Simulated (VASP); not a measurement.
Consider the following.

```xyz
12
Lattice="2.7081 0.0000 0.0000 0.0000 3.8298 0.0000 0.0000 0.0000 31.3658" Properties=species:S:1:pos:R:3 pbc="T T T"
Rh     0.0000     0.0000     8.2357
Rh     1.3540     1.9149     9.5898
Rh     0.0000     0.0000    10.9438
Rh     1.3540     1.9149    12.2978
Rh     0.0000     0.0000    13.6519
Rh     1.3540     1.9149    15.0059
Rh     0.0000     0.0000    16.3599
Rh     1.3540     1.9149    17.7139
Rh     0.0000     0.0000    19.0680
Rh     1.3540     1.9149    20.4220
Rh     0.0000     0.0000    21.7760
Rh     1.3540     1.9149    23.1300
```

Calculation: PBE GGA, VASP's PBE PAW potentials (set 64) (plane waves; VASP). Numerical set-up: PREC = Normal, EDIFF = 1E-5, 400 eV cut-off, 10×7×1 Γ-centred mesh, first-order Methfessel-Paxton smearing of 0.10 eV, potentials Rh_pv.

Task: The ions are relaxed. Predict the relaxed structure.

Result: 
```xyz
12
Lattice="2.7081 0.0000 0.0000 0.0000 3.8298 0.0000 0.0000 0.0000 31.3658" Properties=species:S:1:pos:R:3 pbc="T T T"
Rh     0.0000     0.0000     8.3329
Rh     1.3540     1.9149     9.5318
Rh     0.0000     0.0000    10.9336
Rh     1.3540     1.9149    12.2971
Rh     0.0000     0.0000    13.6352
Rh     1.3540     1.9149    14.9876
Rh     0.0000     0.0000    16.3782
Rh     1.3540     1.9149    17.7306
Rh     0.0000     0.0000    19.0687
Rh     1.3540     1.9149    20.4322
Rh     0.0000     0.0000    21.8340
Rh     1.3540     1.9149    23.0329
```

Task: How much energy does the relaxation gain?

Result: The energy (σ→0) changes by -11.7 meV/atom, in 8 ionic steps.

The cell is a thin slab with vacuum, built from Rh (fcc): (110) face.
